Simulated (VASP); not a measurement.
Records of electronic-structure calculations.

### 1 units of SrTiO3 (001), TiO2 faces on Al(100): relaxation and electronic structure

The cell holds 16 atoms: 8 Al, 2 Ti, 5 O and 1 Sr. Its edges and angles: a = 3.905 Å, b = 3.905 Å, c = 30.160 Å, α = 90.0°, β = 90.0°, γ = 90.0°. Vacuum lies along c.

* method: PBE with D3(BJ), no spin polarisation; plane waves and PAW (Al, Ti, O, Sr_sv) (and 1 further level or step)
* program: VASP 6.6.1
* settings of one run: PAW datasets (Al, Ti, O, Sr_sv), PAW release PBE 64, 10×10×1 k-mesh, ENCUT 400 eV, ISMEAR -1, SIGMA 0.1 eV
* notes: Values taken over the cell’s volume include its vacuum. The cell in the plane was kept as given and was not relaxed here.
* work function of the clean slab: 3.93 eV
* polarisability per area of the slab or monolayer: 1.16 Å

The work function is 3.93 eV at the upper face and 4.34 eV at the lower. The atom that ends on top (O) moved outwards by 0.01 Å, counted from the mean of all atoms.

Wall times in the study that this comes from, which may hold more runs than are used here (VASP, PBE+D3(BJ), SrTi2Al8O5, 16 atoms, k-mesh 10×10×1, cutoff 400 eV), all on 4 MPI ranks of AMD EPYC 7R43 (Zen 3), shared host:

| run | runs | wall time |
| --- | --- | --- |
| relaxation of atoms | 1 | 11 min |
| SCF and DOS | 1 | 3.3 min |
| SCF | 2 | 2.4 to 2.7 min each |

[Hosts, paths, dates, database ids (printed as entryN), source tags and the programs' standing remarks are cut or masked in the printed files.]

[Runs that stopped without an error message from VASP are left out.]

[In band tables of VASP the shares of atoms and orbitals are scaled to a sum of 1 inside the atoms' spheres.]
